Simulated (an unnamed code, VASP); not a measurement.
## Cross-check of SbAs between VASP and the unnamed code

Wanted: the spread between two codes on one cell, functional and k mesh. The cell is generated by rule, not measured, and may not be a known phase. The cell is taken from a series of runs on this material, whose earlier steps may have relaxed, scaled, displaced or heated it; both programs get it as it stands.

Main program and level: unnamed code; plane waves, with VASP 6.6.1 beside it; PBEsol.

The structure was built from a prototype and need not be the compound's stable phase.

## (1) The structure

Symmetry: Pna2_1, No. 33, orthorhombic system. Conventional cell: a = 8.425 Å, b = 4.864 Å, c = 6.010 Å, α = 90.00°, β = 90.00°, γ = 90.00°. Nearest to Sb lie 4 As at 2.68 to 2.89 Å. Nearest to As lie 4 Sb at 2.68 to 2.89 Å. Farther neighbours are not listed.

## (2) the unnamed code: single point, PBEsol, pair 1

The unnamed code runs on its default PAW (the set named soft_2) files.

A single point takes one fixed geometry, so differences don't come from the geometry; what else differs is listed under the comparison.

The input, input.yaml:

```yaml
crystal:
  lattice:
    - [-4.863994785, 3.2096e-06, 0.0]
    - [0.0, 0.0, -6.0103731548]
    - [-5.5591e-06, -8.4246860953, 0.0]
  atoms:
    - { symbol: Sb, position: [0.5563224304, 0.0351829437, 0.1666666667] }
    - { symbol: Sb, position: [0.9436775696, 0.0351829437, 0.6666666667] }
    - { symbol: Sb, position: [1.0563224304, 0.5351829437, 0.3333333333] }
    - { symbol: Sb, position: [0.4436775696, 0.5351829437, 0.8333333333] }
    - { symbol: As, position: [0.5657895442, 0.5898170563, 0.1666666667] }
    - { symbol: As, position: [0.9342104558, 0.5898170563, 0.6666666667] }
    - { symbol: As, position: [1.0657895442, 0.0898170563, 0.3333333333] }
    - { symbol: As, position: [0.4342104558, 0.0898170563, 0.8333333333] }
kpoints:
  mp_grid: { grid: [8, 6, 4] }
hamiltonian:
  xc: pbesol
scf:
  occupations: { method: methfessel_paxton, width: 0.2 }
output:
  forces: true
  stress: true
  eigenvalues: true
```

Started as:

```bash
$ dft run input.yaml --threads 4 --pin off --max-ram 7168MiB --backend cpu --events-out ev --progress --plain --runs-dir out
```

Numbers of over 12 decimals in the logs are rounded to 6 here.

Log:

```text
Engine: dft, aarch64-unknown-linux-gnu
Pseudopotentials: kind: paw
Pseudopotential: Sb, paw, valence charge 15, recommended cutoff 420 eV (normal), Sb.paw
Pseudopotential: As, paw, valence charge 15, recommended cutoff 420 eV (normal), As.paw
Functional definition: PBEsol
  exchange = pbesol_x
  correlation = pbesol_c
Crystal: 8 atoms, lattice volume = 246.291 Å³
Basis set: ecut = 420 eV, 4809 PW (Γ), exchange–correlation on 72×90×120 points (8 copies of the dense FFT grid, shifted against one another)
Bands: 72, of which v1, the nominal top of the filled ones, is band 60 counted from 1 (59 counted from 0)
Symmetry: 4 space group operations
Space group: Pna21 (ITA 33), of the structure as read, at distance tolerance 6.3e-5 Å
k-points: 60 of 192 (time reversal used)
Non-local potential: Sb, projectors of the file, l = 0: 2, l = 1: 2, l = 2: 2, l = 3: 2
Non-local potential: As, projectors of the file, l = 0: 2, l = 1: 2, l = 2: 3, l = 3: 1
PAW form: soft (Blöchl's): semilocal exchange-correlation on the pseudo side does not see the compensation charge
PAW frozen core: Sb, regenerated for the run's functional, and the local potential with it (the file was generated under x = pbe(κ = 0.804, μ = 0.219515), c = pbe(β = 0.066725))
PAW frozen core: As, regenerated for the run's functional, and the local potential with it (the file was generated under x = pbe(κ = 0.804, μ = 0.219515), c = pbe(β = 0.066725))
PAW one-centre angular grid: Sb, 590 points (default); XC on 64 Gauss nodes
PAW one-centre angular grid: As, 590 points (default); XC on 64 Gauss nodes
Initial density: superposition of atomic densities (neutral atoms: chi_scale 0, normalization atom), corrected by the library's trained network
Initial wavefunctions: pseudopotential atomic-orbital guess
Functional: x = pbesol(κ = 0.804, μ = 0.123457), c = pbesol(β = 0.046)
SCF iter   1: F=—  HF=-44882.919431 eV  |F-HF|=—  |Δ(HF+E_count)|=         —  Δρ=2.71e-3  dr2=1.98e-2  ethr=1.77e-3  ⟨swp⟩=6.2  Hψ=15719  notcnv=0
preconditioner: auto → LDOS  [metal: Δε(μ)=0.003 eV  Ē_g=8.176 eV  σ=0.200 eV  W_gap=0.01  n_scr=52 (ndim 8)  ℏωp=15.0 eV  f_vac=0.111  D(μ)=2.75/eV (n_scr^D=10)  β→1.0]
SCF iter   2: F=—  HF=-44882.915861 eV  |F-HF|=—  |Δ(HF+E_count)|=   3.57e-3  S|Δr|=    0.00e0  Δρ=1.06e-3  dr2=5.26e-3  ethr=1.65e-5  ⟨swp⟩=2.0  Hψ=8601  notcnv=0
SCF iter   3: F=—  HF=-44882.913911 eV  |F-HF|=—  |Δ(HF+E_count)|=   1.95e-3  S|Δr|=    0.00e0  Δρ=2.26e-4  dr2=1.46e-4  ethr=4.39e-6  ⟨swp⟩=2.0  Hψ=7690  notcnv=0
SCF iter   4: F=—  HF=-44882.913847 eV  |F-HF|=—  |Δ(HF+E_count)|=   6.38e-5  S|Δr|=    0.00e0  Δρ=5.30e-5  dr2=6.31e-6  ethr=1.22e-7  ⟨swp⟩=2.0  Hψ=7765  notcnv=0
SCF iter   5: F=—  HF=-44882.913850 eV  |F-HF|=—  |Δ(HF+E_count)|=   2.52e-6  S|Δr|=    0.00e0  Δρ=1.43e-5  dr2=5.94e-7  ethr=5.26e-9  ⟨swp⟩=2.0  Hψ=7722  notcnv=0
SCF iter   6: F=—  HF=-44882.913850 eV  |F-HF|=—  |Δ(HF+E_count)|=   4.66e-7  S|Δr|=    0.00e0  Δρ=5.81e-6  dr2=1.02e-7  ethr=8.33e-11  ⟨swp⟩=10.0  Hψ=21323  notcnv=0
SCF iter   7: F=-44882.913850 eV  HF=-44882.913850 eV  |F-HF|=5.82e-11  |Δ(HF+E_count)|=   7.52e-9  S|Δr|=    0.00e0  Δρ=1.45e-6  dr2=6.08e-9  ethr=8.33e-11  ⟨swp⟩=4.1  Hψ=13023  notcnv=0
SCF 1 converged in 7 iterations: F = -44882.913850 eV  dr2 = 6.08e-9
  greatest PAW one-centre occupation: 0.999 electrons in one spin orbital (limit 2), on the As atom at site 6 (counted from 0), in its partial waves of l = 2
SCF converged after 7 iterations
Stability not checked: this state was not tested for a lower state beside it, because cold or Methfessel-Paxton smearing, or corrected tetrahedra, fill the levels in a way that the test cannot read (fill_not_monotonic; see scf.lower_state_search)
Free energy (F): -44882.913850 eV
Harris-Foulkes:  -44882.913850 eV  (|F-HF|=5.82e-11)
Internal energy: -44882.913153 eV  (E = F + TS)
E sigma→0 (E₀):  -44882.913676 eV
Entropy (-TS):   -0.000698 eV (-0.087 meV/atom)
Fermi energy:    7.918033 eV
Step filling:    the computed levels leave a gap of 0.0206 eV = 0.1 smearing widths at the electron count; against every level under it full and every level over it empty, smearing changes F+E_penalty+E_count by -0.085 meV and its σ→0 estimate by +0.089 meV
--- Per-component energies (eV) ---
  E_band       = -1893.816950
  E_kinetic    = 1236.043253
  E_local      = -15282.926532  (includes V_loc(G=0)·N_el)
  E_nonlocal   = -1220.007415
  E_hartree    = 7557.360606
  E_xc         = -862.068862
  E_vxc        = -699.494858  (∫ρ·V_xc dr)
  E_paw        = -25164.738905  (= ΣΔE_a)
  E_vpaw       = -1042.150635  (= ΣTr[D̂ρ^β])
  E_aug_tail   = 0.000023  (compensation charges beyond the density's cutoff)
  E_ewald      = -11151.768464
  E_core_change = 5.193143  (= ΣΔE_core)
  E_smearing   = -0.000698  (= −TS)
  E_closure    = -0.000000  (closes the sum)
  Σ components = -44882.913850   (vs F -44882.913850, Δ=0.00e0)
--- Forces (eV/Å), atoms counted from 1 ---
  atom   1  Sb    -0.08202661     0.11920005     0.00539326
  atom   2  Sb     0.08202676     0.11919994     0.00539326
  atom   3  Sb    -0.08202676    -0.11919994     0.00539326
  atom   4  Sb     0.08202661    -0.11920005     0.00539326
  atom   5  As     0.07075889     0.10379147    -0.00539172
  atom   6  As    -0.07075876     0.10379156    -0.00539172
  atom   7  As     0.07075876    -0.10379156    -0.00539172
  atom   8  As    -0.07075889    -0.10379147    -0.00539172
  max |Σ_I F_I| component: 6.17e-6 eV/Å
--- Stress (GPa, compression-positive) ---
       -1.236033       0.000000       0.000000
        0.000000      -0.888675       0.000000
        0.000000       0.000000      -0.548445
  P = ⅓ Tr σ = -0.8911 GPa (-8.911 kbar)
--- Band table (eV; the first three rows and the last of 60) ---
  k-point 0: bands = [... 56 lower, 5.7537, 5.8093, 6.1360, 7.3119, 7.6440, 7.7644, 9.7607, 9.8941, ... 8 higher]
  k-point 1: bands = [... 56 lower, 5.5525, 5.6977, 6.5333, 7.2981, 7.7788, 7.9295, 9.2909, 9.5639, ... 8 higher]
  k-point 2: bands = [... 56 lower, 5.4843, 5.4843, 7.0817, 7.0817, 8.1255, 8.1255, 8.8901, 8.8901, ... 8 higher]
  k-point 59: bands = [... 56 lower, 6.5983, 6.5983, 6.6841, 6.6841, 8.3790, 8.3790, 8.5227, 8.5227, ... 8 higher]
```

Run time: 30 s. Hardware: 4 threads of Arm Neoverse V1, shared host; peak memory 1.1 GiB.

In the SCF lines HF is the Harris–Foulkes energy and dr2 the Hartree energy of the density residual, in eV; the loop may stop once dr2 is under the threshold and the program's other checks hold. Hψ counts applications of the Hamiltonian.

The run ends at a pressure of -0.89 GPa, with forces up to 0.14 eV/Å.

## (3) VASP: single point, PBEsol, pair 1

The same cell, functional, mesh and smearing now go to VASP, with its own data sets.

Lines of VASP's logs that name or quote its potential files are left out.

The input, INCAR:

```
SYSTEM = SbAs
PREC = Accurate
ENCUT = 500
EDIFF = 1E-06
NELM = 120
ISMEAR = 1
SIGMA = 0.2
LREAL = .FALSE.
ALGO = Normal
GGA = PS
NBANDS = 28
LORBIT = 11
LWAVE = .FALSE.
LCHARG = .FALSE.
ISIF = 2
LASPH = .TRUE.
GGA_COMPAT = .FALSE.
KPAR = 2
```

The input, POSCAR:

```
SbAs
1.0
   -4.8639947850      0.0000032096      0.0000000000
    0.0000000000      0.0000000000     -6.0103731548
   -0.0000055591     -8.4246860953      0.0000000000
Sb As
4 4
Direct
    0.5563224304      0.0351829437      0.1666666667
    0.9436775696      0.0351829437      0.6666666667
    0.0563224304      0.5351829437      0.3333333333
    0.4436775696      0.5351829437      0.8333333333
    0.5657895442      0.5898170563      0.1666666667
    0.9342104558      0.5898170563      0.6666666667
    0.0657895442      0.0898170563      0.3333333333
    0.4342104558      0.0898170563      0.8333333333
```

The input, KPOINTS:

```
Automatic mesh
0
Gamma
8 6 4
0 0 0
```

PAW data sets: Sb and As (PBE family, release 64).

Started as:

```bash
$ mpirun -np 2 vasp_std
```

Log:

```text
[banner, memory and clock lines left out]
running    2 mpi-ranks, on    1 nodes
 distrk:  each k-point on    1 cores,    2 groups
 distr:  one band on    1 cores,    1 groups

 POSCAR found type information on POSCAR SbAs
 POSCAR found :  2 types and       8 ions
|                                                                             |
|               ----> ADVICE to this user running VASP <----                  |
|                                                                             |
|     You enforced a specific xc type in the INCAR file but a different       |
|     [... a line on the potential file left out ...]
|     I HOPE YOU KNOW WHAT YOU ARE DOING!                                     |
|                                                                             |

 LDA part: xc-table for (Slater+PW92), standard interpolation
 POSCAR, INCAR and KPOINTS ok, starting setup
 FFT: planning ... GRIDC
 FFT: planning ... GRID_SOFT
 FFT: planning ... GRID
 WAVECAR not read
 entering main loop
       N       E                     dE             d eps       ncg     rms          rms(c)
DAV:   1     0.191661632597E+03    0.19166E+03   -0.13840E+04  3360   0.111E+03
DAV:   2    -0.175033478612E+02   -0.20916E+03   -0.20346E+03  4088   0.179E+02
DAV:   3    -0.370307087125E+02   -0.19527E+02   -0.19142E+02  4168   0.585E+01
DAV:   4    -0.375367667076E+02   -0.50606E+00   -0.50195E+00  4232   0.973E+00
DAV:   5    -0.375475495068E+02   -0.10783E-01   -0.10771E-01  4336   0.148E+00    0.604E+00
DAV:   6    -0.372101685944E+02    0.33738E+00   -0.85555E-01  3888   0.291E+00    0.371E+00
DAV:   7    -0.371771406249E+02    0.33028E-01   -0.14711E-01  3968   0.145E+00    0.108E+00
DAV:   8    -0.371703296729E+02    0.68110E-02   -0.12976E-02  4252   0.461E-01    0.240E-01
DAV:   9    -0.371703692699E+02   -0.39597E-04   -0.23068E-03  3880   0.225E-01    0.100E-01
DAV:  10    -0.371704306319E+02   -0.61362E-04   -0.10999E-04  4392   0.460E-02    0.525E-02
DAV:  11    -0.371705298277E+02   -0.99196E-04   -0.16603E-04  3704   0.492E-02    0.112E-02
DAV:  12    -0.371705275326E+02    0.22951E-05   -0.12584E-05  4232   0.154E-02    0.807E-03
DAV:  13    -0.371705297111E+02   -0.21785E-05   -0.70285E-06  3668   0.950E-03    0.222E-03
DAV:  14    -0.371705297143E+02   -0.31544E-08   -0.53302E-07  2132   0.330E-03
   1 F= -.37170530E+02 E0= -.37170382E+02  d E =-.443365E-03
```

Hardware: 2 MPI ranks of Intel Xeon Platinum 8488C (Sapphire Rapids), shared host.

OUTCAR, selected parts (step 3):

```text
ion  position               nearest neighbor table
   1  0.556  0.035  0.167-   5 2.68   7 2.79   7 2.87   8 2.89   5 3.33
   2  0.944  0.035  0.667-   6 2.68   8 2.79   8 2.87   7 2.89   6 3.33
   3  0.056  0.535  0.333-   7 2.68   5 2.79   5 2.87   6 2.89   7 3.33
   4  0.444  0.535  0.833-   8 2.68   6 2.79   6 2.87   5 2.89   8 3.33
   5  0.566  0.590  0.167-   1 2.68   3 2.79   3 2.87   4 2.89   1 3.33
   6  0.934  0.590  0.667-   2 2.68   4 2.79   4 2.87   3 2.89   2 3.33
   7  0.066  0.090  0.333-   3 2.68   1 2.79   1 2.87   2 2.89   3 3.33
   8  0.434  0.090  0.833-   4 2.68   2 2.79   2 2.87   1 2.89   4 3.33

  LATTYP: Found a simple orthorhombic cell.
 ALAT       =     4.8639947850
 B/A-ratio  =     1.2356865952
 C/A-ratio  =     1.7320508076

 Subroutine GETGRP returns: Found  4 space group operations
 (whereof  1 operations were pure point group operations)

The static configuration has the point symmetry C_1 .
 The point group associated with its full space group is C_2v.

 Found     60 irreducible k-points:

   k-points           NKPTS =     60   k-points in BZ     NKDIM =     60   number of bands    NBANDS=     28

   dimension x,y,z NGX =    36 NGY =   48 NGZ =   64
   dimension x,y,z NGXF=    72 NGYF=   96 NGZF=  128

   ENCUT  =  500.0 eV  36.75 Ry    6.06 a.u.   8.87 10.96 15.36*2*pi/ulx,y,z

   NELECT =      40.0000    total number of electrons

 k-points in reciprocal lattice and weights: Automatic mesh
   0.00000000  0.00000000  0.00000000       0.005
   0.12500000  0.00000000  0.00000000       0.010
   0.25000000  0.00000000  0.00000000       0.010
   0.37500000  0.00000000  0.00000000       0.010
   0.50000000  0.00000000  0.00000000       0.005
   0.00000000  0.16666667  0.00000000       0.010
   0.12500000  0.16666667  0.00000000       0.021
   0.25000000  0.16666667  0.00000000       0.021
   0.37500000  0.16666667  0.00000000       0.021
[...]
0.37500000  0.50000000  0.50000000       0.010
   0.50000000  0.50000000  0.50000000       0.005

 average (electrostatic) potential at core
       1 -88.2729       2 -88.2729       3 -88.2729       4 -88.2729       5 -50.1502
       6 -50.1502       7 -50.1502       8 -50.1502

 E-fermi :   4.6972

 k-point     1 :       0.0000    0.0000    0.0000
  band No.  band energies     occupation
    ...
     18       2.5861      2.00000
     19       2.9147      2.00000
     20       4.0920      2.00016
     21       4.4203      2.06467
     22       4.5354      1.98470
     23       6.5305     -0.00000
     24       6.6770     -0.00000
     25       6.7098     -0.00000
     26       6.9939     -0.00000
     27       8.1153     -0.00000
    ...

 k-point     2 :       0.1250    0.0000    0.0000
  band No.  band energies     occupation
    ...
     16       2.3445      2.00000
     17       2.5916      2.00000
     18       2.8093      2.00000
     19       2.9579      2.00000
     20       4.2487      2.00676
     21       4.7689      0.43401
     22       4.7727      0.40893
     23       6.1168     -0.00000
     24       6.6041     -0.00000
     25       6.7444     -0.00000
    ...

 k-point     3 :       0.2500    0.0000    0.0000
  band No.  band energies     occupation
    ...
     16       1.9189      2.00000
     17       2.4779      2.00000
     18       3.6608      2.00000
     19       3.7958      2.00000
     20       4.1552      2.00086
     21       5.4088     -0.00001
     22       5.4132     -0.00001
     23       5.9146     -0.00000
     24       6.4358     -0.00000
     25       6.5871     -0.00000
    ...

  Total       -1.6872478     -1.2318486     -0.5013143      0.0000003      0.0000000      0.0000000
  in kB      -10.9759263     -8.0134524     -3.2611624      0.0000020      0.0000000      0.0000000
  external PRESSURE =      -7.4168470 kB  Pullay stress =       0.0000000 kB

  energy-cutoff  :      500.00
  volume of cell :      246.29
      direct lattice vectors                 reciprocal lattice vectors
    -4.863994785  0.000003210  0.000000000    -0.205592326  0.000000136  0.000000000
     0.000000000  0.000000000 -6.010373155     0.000000000  0.000000000 -0.166379021
    -0.000005559 -8.424686095  0.000000000    -0.000000078 -0.118698785  0.000000000

 POSITION                                       TOTAL-FORCE (eV/Angst)
 -----------------------------------------------------------------------------------
     -2.70595     -1.40411     -0.21146        -0.091466      0.123233     -0.028528
     -4.59005     -5.61645     -0.21146         0.091466      0.123233     -0.028528
     -0.27395     -2.80823     -3.21665        -0.091466     -0.123233     -0.028528
     -2.15805     -7.02057     -3.21665         0.091466     -0.123233     -0.028528
     -2.75200     -1.40411     -3.54502         0.076536      0.107970      0.028528
     -4.54400     -5.61645     -3.54502        -0.076536      0.107970      0.028528
     -0.32000     -2.80823     -0.53983         0.076536     -0.107970      0.028528
     -2.11200     -7.02057     -0.53983        -0.076536     -0.107970      0.028528
 -----------------------------------------------------------------------------------
    total drift:                               -0.000000     -0.000000     -0.000604

  FREE ENERGIE OF THE ION-ELECTRON SYSTEM (eV)
  ---------------------------------------------------
  free  energy   TOTEN  =       -37.1705297143 eV

  energy  without entropy=      -37.1700863495  energy(sigma->0) =      -37.17038193

 total charge
# of ion       s       p       d       tot
------------------------------------------
    1        1.240   1.088   0.038   2.366
    2        1.240   1.088   0.038   2.366
    3        1.240   1.088   0.038   2.366
    4        1.240   1.088   0.038   2.366
    5        1.307   1.362   0.031   2.700
    6        1.307   1.362   0.031   2.700
    7        1.307   1.362   0.031   2.700
    8        1.307   1.362   0.031   2.700
--------------------------------------------------
tot         10.186   9.799   0.275  20.261

[... 3 further parts left out ...]
```

The PAW data sets were made with PBE, which is usual practice but a small mismatch for other functionals.

## (4) Side by side

Known differences besides the potentials themselves: the data sets hold 120 valence electrons in the unnamed code (on its default PAW (the set named soft_2) files) and 40 in VASP; the cutoff is 420 eV in the unnamed code and 500 eV in VASP; the unnamed code makes its cores anew for this functional, VASP keeps those of its PBE data sets. Total energies have different zeros and are not compared.

Both answers:

```csv
quantity,unnamed code,VASP,difference
pressure (GPa),-0.89,-0.74,-0.15
```

Forces (eV/Å; atoms numbered as in POSCAR):

```csv
atom,"unnamed code x, y, z","VASP x, y, z"
Sb1,"-0.082, 0.119, 0.005","-0.091, 0.123, -0.029"
Sb2,"0.082, 0.119, 0.005","0.091, 0.123, -0.029"
Sb3,"-0.082, -0.119, 0.005","-0.091, -0.123, -0.029"
Sb4,"0.082, -0.119, 0.005","0.091, -0.123, -0.029"
As5,"0.071, 0.104, -0.005","0.077, 0.108, 0.029"
As6,"-0.071, 0.104, -0.005","-0.077, 0.108, 0.029"
As7,"0.071, -0.104, -0.005","0.077, -0.108, 0.029"
As8,"-0.071, -0.104, -0.005","-0.077, -0.108, 0.029"
```

The forces differ by 20 meV/Å r.m.s., which is 24.0 % of the r.m.s. force of 0.084 eV/Å (both taken over all components).

## (5) Other set-ups

Further runs change the set-up of one program: the unnamed code's method, potentials or start, or VASP's data sets, cutoff or form of LDA. The table gives the unnamed code less VASP for each quantity, since a change that brings one quantity closer may part another.

```csv
run,r.m.s. force difference (meV/Å),pressure (GPa)
as above,20,-0.15
VASP with the data sets Sb_d_GW and As_d and a cutoff of 600 eV,0.83,0.0100
```

(Part 1 of 2 ends here.)

[Lines on the potential files, build, host, timing and source positions are cut from VASP's logs without a mark.]

[Logs are printed without paths, hosts, clocks, repeated set-up lines and the standing remarks that a program may print on its own settings, such as how far it seeks lower states.]

[Hosts, paths, dates, database ids (printed as entryN), source tags and the programs' standing remarks are cut or masked in the printed files.]

[VASP runs that did not converge can be left out without a line of their own.]
